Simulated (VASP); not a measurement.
# LaP (Fm-3m) in VASP: further runs, part 2 of 2

VASP 6.6.1. Earlier steps stand in the parts before.

### Step 3. Single point, PBEsol (volume scaled by 0.980)

INCAR

```
SYSTEM = LaP
ALGO = Normal
EDIFF = 1E-6
ENCUT = 520
GGA = PS
ISIF = 2
ISMEAR = 0
LASPH = .True.
LCHARG = .False.
LREAL = .False.
LWAVE = .False.
NBANDS = 15
NELM = 60
PREC = Accurate
SIGMA = 0.05
```

KPOINTS

```
k-points
0
Gamma
  10 10 10
  0 0 0
```

POSCAR

```
LaP
1.0
    0.0000000000      2.9692487930      2.9692487930
    2.9692487930      0.0000000000      2.9692487930
    2.9692487930      2.9692487930      0.0000000000
La P
1 1
Direct
    0.5000000000      0.5000000000      0.5000000000
    0.0000000000      0.0000000000      0.0000000000
```

Potentials or basis: VASP PAW PBE potentials, release 64 (La, P).

Launch:

```sh
$ cat potpaw_PBE.64/La/POTCAR potpaw_PBE.64/P/POTCAR > POTCAR
$ mpirun -np 1 vasp_std > vasp.out
```

Run time: 57 s. Hardware: 1 thread of AMD EPYC 7R13 (Zen 3), shared host; peak memory 0.18 GiB.

It converged, with:

```yaml
Free_energy: -14.2219 eV
Pressure: 1.6 GPa
Band_gap_on_the_k_mesh: zero (band 8 reaches 6.88 eV, above the bottom of band 9 at 6.64 eV)
```

Levels at points of the mesh, in eV from the Fermi level:
```tsv
k point	band 6	band 7	band 8	band 9	band 10	band 11
(0.00, 0.00, 0.00)	0.15	0.15	0.15	1.76	1.76	1.76
(0.50, 0.00, 0.00)	-3.16	-1.74	-1.74	2.67	3.05	3.05
(0.50, 0.50, 0.00)	-0.78	-0.23	-0.03	-0.03	3.23	3.26
```

Caveat: the cell differs from its parent crystal (volume scaled by 0.980); the PAW data sets were made with another functional, which shifts forces and pressure a little; spin-orbit coupling is left out, which moves the levels of the heavy elements.

### Step 4. Single point, PBEsol

This run uses another cell than the first one, of 27.17 Å³/atom, 1.060 times its volume.

INCAR

```
PREC = Accurate
ENCUT = 520
EDIFF = 1E-6
ISMEAR = 0
SIGMA = 0.05
LREAL = False
LASPH = True
NELM = 100
ALGO = Normal
ISIF = 2
LWAVE = False
LCHARG = False
GGA = PS
NBANDS = 15
```

KPOINTS

```
regular mesh
0
Gamma
  10 10 10
```

POSCAR

```
LaP
1.0
    0.0000000000      3.0063133569      3.0063133569
    3.0063133569      0.0000000000      3.0063133569
    3.0063133569      3.0063133569      0.0000000000
La P
1 1
Direct
    0.5000000000      0.5000000000      0.5000000000
    0.0000000000      0.0000000000      0.0000000000
```

Potentials or basis: VASP PAW PBE potentials, release 64 (La, P).

Launch:

```sh
$ cat potpaw_PBE.64/La/POTCAR potpaw_PBE.64/P/POTCAR > POTCAR
$ mpirun -np 1 vasp_std > vasp.out
```

OUTCAR:

```text
PREC = Accurate
   ENCUT = 520
   EDIFF = 1E-6
   ISMEAR = 0
   LREAL = False
   LASPH = True
   NELM = 100
   ISIF = 2
   GGA = PS

 ion  position               nearest neighbor table
   1  0.500  0.500  0.500-   2 3.01   2 3.01   2 3.01   2 3.01   2 3.01   2 3.01
   2  0.000  0.000  0.000-   1 3.01   1 3.01   1 3.01   1 3.01   1 3.01   1 3.01

  LATTYP: Found a face centered cubic cell.
 ALAT       =     6.0126267138

  Lattice vectors:

 A1 = (   0.0000000000,   3.0063133569,   3.0063133569)
[... 618 lines left out ...]
------------------------ aborting loop because EDIFF is reached ----------------------------------------

  FORCE on cell =-STRESS in cart. coord.  units (eV):
  Direction    XX          YY          ZZ          XY          YZ          ZX
  --------------------------------------------------------------------------------------
  -------------------------------------------------------------------------------------
  Total       -0.4558926     -0.4558926     -0.4558926      0.0000000      0.0000000     -0.0000000
  in kB      -13.4412714    -13.4412714    -13.4412714      0.0000000      0.0000000     -0.0000000
  external PRESSURE =     -13.4412714 kB  Pullay stress =       0.0000000 kB

 VOLUME and BASIS-vectors are now :
 -----------------------------------------------------------------------------
  energy-cutoff  :      520.00
  volume of cell :       54.34
      direct lattice vectors                 reciprocal lattice vectors
     0.000000000  3.006313357  3.006313357    -0.166316661  0.166316661  0.166316661
     3.006313357  0.000000000  3.006313357     0.166316661 -0.166316661  0.166316661
     3.006313357  3.006313357  0.000000000     0.166316661  0.166316661 -0.166316661

 POSITION                                       TOTAL-FORCE (eV/Angst)
 -----------------------------------------------------------------------------------
      3.00631      3.00631      3.00631        -0.000000     -0.000000     -0.000000
      0.00000      0.00000      0.00000         0.000000      0.000000      0.000000
 -----------------------------------------------------------------------------------
    total drift:                                0.000000     -0.000000      0.000000

  FREE ENERGIE OF THE ION-ELECTRON SYSTEM (eV)
  ---------------------------------------------------
  free  energy   TOTEN  =       -14.2229714622 eV

  energy  without entropy=      -14.2224989115  energy(sigma->0) =      -14.22273519
```

OSZICAR:

```text
N       E                     dE             d eps       ncg     rms          rms(c)
DAV:   1     0.122845668125E+03    0.12285E+03   -0.59518E+03  1418   0.137E+03
DAV:   2    -0.218230831389E+01   -0.12503E+03   -0.11505E+03  1783   0.211E+02
DAV:   3    -0.138734863112E+02   -0.11691E+02   -0.11130E+02  2078   0.930E+01
DAV:   4    -0.145034958153E+02   -0.63001E+00   -0.62814E+00  2582   0.158E+01
DAV:   5    -0.145330262608E+02   -0.29530E-01   -0.29523E-01  1901   0.273E+00    0.395E+00
DAV:   6    -0.142360144904E+02    0.29701E+00   -0.11199E+00  2384   0.459E+00    0.263E+00
DAV:   7    -0.142227670477E+02    0.13247E-01   -0.73902E-02  2339   0.159E+00    0.125E+00
DAV:   8    -0.142218183473E+02    0.94870E-03   -0.21596E-02  2240   0.155E+00    0.213E-01
DAV:   9    -0.142222317513E+02   -0.41340E-03   -0.23685E-03  2566   0.395E-01    0.176E-01
DAV:  10    -0.142230084806E+02   -0.77673E-03   -0.56088E-03  2146   0.683E-01    0.589E-02
DAV:  11    -0.142228698155E+02    0.13867E-03   -0.13691E-03  2568   0.361E-01    0.433E-02
DAV:  12    -0.142229343212E+02   -0.64506E-04   -0.19700E-04  2211   0.910E-02    0.319E-02
DAV:  13    -0.142229675033E+02   -0.33182E-04   -0.21580E-04  2243   0.912E-02    0.151E-02
DAV:  14    -0.142229715426E+02   -0.40394E-05   -0.49934E-05  2490   0.458E-02    0.492E-03
DAV:  15    -0.142229714622E+02    0.80473E-07   -0.59118E-06  2346   0.161E-02
   1 F= -.14222971E+02 E0= -.14222735E+02  d E =-.472551E-03
```

stdout:

```text
POSCAR found type information on POSCAR LaP
 POSCAR found :  2 types and       2 ions
 scaLAPACK will be used
 -----------------------------------------------------------------------------
|                                                                             |
|                                                                             |
|     You enforced a specific xc type in the INCAR file but a different       |
|     I HOPE YOU KNOW WHAT YOU ARE DOING!                                     |
|                                                                             |
 -----------------------------------------------------------------------------

 LDA part: xc-table for (Slater+PW92), standard interpolation
 POSCAR, INCAR and KPOINTS ok, starting setup
 FFT: planning ... GRIDC
 FFT: planning ... GRID_SOFT
 FFT: planning ... GRID
 WAVECAR not read
 entering main loop
```

Wall time 52 s (1 thread of AMD EPYC 7R13 (Zen 3), shared host); peak memory 0.17 GiB.

Results:

```yaml
Free_energy: -14.2230 eV
Pressure: -1.3 GPa
Band_gap_on_the_k_mesh: zero (band 8 reaches 6.53 eV, above the bottom of band 9 at 6.31 eV)
```

Caveat: the PAW data sets were made with another functional, which shifts forces and pressure a little; spin-orbit coupling is left out, which moves the levels of the heavy elements.

### Step 5. Single point, PBEsol (volume scaled by 1.020)

INCAR

```
ALGO = Normal
EDIFF = 1E-6
ENCUT = 520
GGA = PS
ISIF = 2
ISMEAR = 0
LASPH = True
LCHARG = True
LELF = True
LREAL = False
LVHAR = True
LWAVE = False
NBANDS = 15
NELM = 60
PREC = Accurate
SIGMA = 0.05
```

KPOINTS

```
k-points
0
Gamma
  10 10 10
```

POSCAR

```
LaP
1.0
    0.0000000000      3.0091092379      3.0091092379
    3.0091092379      0.0000000000      3.0091092379
    3.0091092379      3.0091092379      0.0000000000
La P
1 1
Direct
    0.5000000000      0.5000000000      0.5000000000
    0.0000000000      0.0000000000      0.0000000000
```

Launch:

```sh
$ cat potpaw_PBE.64/La/POTCAR potpaw_PBE.64/P/POTCAR > POTCAR
$ mpirun -np 1 vasp_std > vasp.out
```

It took 60 s on 1 thread of AMD EPYC 7R13 (Zen 3), shared host; peak memory 0.17 GiB.

The run converged. Its results:

| Quantity | Value |
| --- | --- |
| Free energy | -14.2216 eV |
| Pressure | -1.5 GPa |
| Band gap on the k mesh | zero (band 8 reaches 6.50 eV, above the bottom of band 9 at 6.28 eV) |

Levels at points of the mesh, in eV from the Fermi level:
```
           k point  band 5  band 6  band 7  band 8  band 9  band 10  band 11  band 12
(0.00, 0.00, 0.00)   -9.14    0.14    0.14    0.14    1.76     1.76     1.76     2.64
(0.50, 0.00, 0.00)   -7.62   -3.07   -1.66   -1.66    2.57     2.90     2.90     3.20
(0.50, 0.50, 0.00)   -8.75   -0.87   -0.14   -0.08   -0.08     3.06     3.09     3.17
```

Caveat: the cell differs from its parent crystal (volume scaled by 1.020); the PAW data sets were made with another functional, which shifts forces and pressure a little; spin-orbit coupling is left out, which moves the levels of the heavy elements.

### Step 6. The runs side by side

```tsv
cell	gap on the mesh (eV)	pressure (GPa)
a = 4.170 Å, angles 60.0°, 2 atoms	none	3.4
a = 4.199 Å, angles 60.0°, 2 atoms	none	1.6
a = 4.252 Å, angles 60.0°, 2 atoms	none	-1.3
a = 4.256 Å, angles 60.0°, 2 atoms	none	-1.5
```

Alike in all rows: task single point; level PBEsol; potentials or basis VASP PAW PBE potentials, release 64 (La, P); no spin polarisation; k mesh 10 × 10 × 10; cutoff (eV) 520; smearing gaussian 0.05 eV.

Caveats: the PAW data sets were made with another functional, which shifts forces and pressure a little; spin-orbit coupling is left out, which moves the levels of the heavy elements.

Absolute energies hang on the potentials; compare differences alone.
